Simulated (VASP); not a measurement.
Level of theory: PBE GGA, VASP's PBE PAW potentials (set 64) (plane waves; VASP).

VASP input:

**INCAR**
```
SYSTEM = Sc
PREC = Accurate; ENCUT = 300; LREAL = F
LASPH = T
EDIFF = 1E-10; NELM = 100; ALGO = Normal
LMAXMIX = 4
ISMEAR = 0; SIGMA = 0.136
GGA = PE
ISPIN = 2
ISIF = 2
LWAVE = F; LCHARG = F; LORBIT = 11
```

POSCAR:
```
Sc
1.0
  3.2935240000   0.0000000000   0.0000000000
 -1.6467620000   2.8522750000   0.0000000000
  0.0000000000   0.0000000000   5.3363030000
Sc
2
Cartesian
 -0.0000016468   1.9015176174   1.3340757500
  1.6467636468   0.9507573826   4.0022272500
```

**KPOINTS**
```
Automatic mesh
0
Gamma
15 15 8
0 0 0
```

POTCAR, in this order: Sc_sv (PBE.64 set). Program: vasp_std. The INCAR's line for the spin-polarised start is left out here.

What VASP printed:

### OSZICAR
```
       N       E                     dE             d eps       ncg     rms          rms(c)
DAV:   1     0.260348159671E+03    0.26035E+03   -0.92336E+03  9160   0.971E+02
DAV:   2    -0.246415605188E+01   -0.26281E+03   -0.26018E+03 11160   0.571E+02
DAV:   3    -0.135033881355E+02   -0.11039E+02   -0.10637E+02 14232   0.115E+02
DAV:   4    -0.136252837652E+02   -0.12190E+00   -0.12167E+00 11808   0.120E+01
DAV:   5    -0.136278248350E+02   -0.25411E-02   -0.25407E-02 14632   0.158E+00    0.958E+00
DAV:   6    -0.126280929498E+02    0.99973E+00   -0.33439E+00 10968   0.199E+01    0.324E+00
DAV:   7    -0.125045151512E+02    0.12358E+00   -0.64718E-01 11848   0.851E+00    0.151E+00
DAV:   8    -0.125045706828E+02   -0.55532E-04   -0.61885E-02 11568   0.207E+00    0.720E-01
DAV:   9    -0.125026501873E+02    0.19205E-02   -0.86938E-03 10816   0.694E-01    0.415E-01
DAV:  10    -0.125030401981E+02   -0.39001E-03   -0.67810E-03 11184   0.608E-01    0.924E-02
DAV:  11    -0.125036256173E+02   -0.58542E-03   -0.11346E-03 13136   0.247E-01    0.630E-02
DAV:  12    -0.125041028261E+02   -0.47721E-03   -0.15837E-03 10616   0.198E-01    0.270E-02
DAV:  13    -0.125042004443E+02   -0.97618E-04   -0.25548E-04 13784   0.782E-02    0.192E-02
DAV:  14    -0.125042450637E+02   -0.44619E-04   -0.95123E-05 11944   0.435E-02    0.152E-02
DAV:  15    -0.125042941620E+02   -0.49098E-04   -0.37134E-04 10208   0.840E-02    0.650E-03
DAV:  16    -0.125043027562E+02   -0.85942E-05   -0.48966E-05 14600   0.351E-02    0.232E-03
DAV:  17    -0.125043043578E+02   -0.16016E-05   -0.51228E-06 12400   0.119E-02    0.995E-04
DAV:  18    -0.125043045094E+02   -0.15164E-06   -0.80347E-07 14528   0.479E-03    0.499E-04
DAV:  19    -0.125043044060E+02    0.10342E-06   -0.81584E-08 12088   0.146E-03    0.245E-04
DAV:  20    -0.125043043895E+02    0.16469E-07   -0.62235E-08 13008   0.116E-03    0.826E-05
DAV:  21    -0.125043043923E+02   -0.27694E-08   -0.16479E-08 11840   0.599E-04    0.370E-05
DAV:  22    -0.125043043959E+02   -0.36061E-08   -0.56054E-09  9816   0.353E-04    0.284E-05
DAV:  23    -0.125043043948E+02    0.11132E-08   -0.80476E-10  8048   0.206E-04    0.152E-05
DAV:  24    -0.125043043949E+02   -0.92768E-10   -0.21433E-11  6600   0.628E-05
   1 F= -.12504304E+02 E0= -.12486879E+02  d E =-.348504E-01  mag=     0.7309
```

OUTCAR:
```
------------------------ aborting loop because EDIFF is reached ----------------------------------------
  FORCE on cell =-STRESS in cart. coord.  units (eV):
  Direction    XX          YY          ZZ          XY          YZ          ZX
  --------------------------------------------------------------------------------------
  Total       -0.1309319     -0.1309319     -0.7572347      0.0000000      0.0000000      0.0000000
  in kB       -4.1846913     -4.1846899    -24.2018393      0.0000000      0.0000000      0.0000000
  external PRESSURE =     -10.8570735 kB  Pullay stress =       0.0000000 kB
  volume of cell :       50.13
      direct lattice vectors                 reciprocal lattice vectors
     3.293524000  0.000000000  0.000000000     0.303626146  0.175298665  0.000000000
    -1.646762000  2.852275000  0.000000000     0.000000000  0.350597330  0.000000000
     0.000000000  0.000000000  5.336303000     0.000000000  0.000000000  0.187395656
 POSITION                                       TOTAL-FORCE (eV/Angst)
 -----------------------------------------------------------------------------------
     -0.00000      1.90152      1.33408        -0.000000      0.000000      0.000000
      1.64676      0.95076      4.00223         0.000000     -0.000000      0.000000
 -----------------------------------------------------------------------------------
    total drift:                               -0.001521      0.000878     -0.000439
  FREE ENERGIE OF THE ION-ELECTRON SYSTEM (eV)
  ---------------------------------------------------
  free  energy   TOTEN  =       -12.5043043949 eV

  energy  without entropy=      -12.4694540219  energy(sigma->0) =      -12.48687921

 total charge

# of ion       s       p       d       tot
------------------------------------------
    1        2.271   6.103   0.983   9.357
    2        2.271   6.103   0.983   9.357
--------------------------------------------------
tot          4.542  12.205   1.967  18.714

 magnetization (x)

# of ion       s       p       d       tot
------------------------------------------
    1        0.002   0.031   0.166   0.199
    2        0.002   0.031   0.166   0.199
--------------------------------------------------
tot          0.004   0.063   0.332   0.399
```
(Selected blocks of OUTCAR.)

At this cut-off the stress carries a Pulay error, which pulls relaxed volumes low. The run starts ferromagnetic, with 1 μB on each atom, and keeps a moment of 0.73 μB per cell. Real hcp scandium is paramagnetic, with no ordered moment, so this moment isn't a property of the metal.

The structure comes from a computed database's Sc entry; how it stands against other phases isn't given here. The cell was not relaxed at this level. The run is one of a series of settings (EDIFF = 1E-10 against the base run), some of them coarse on purpose.
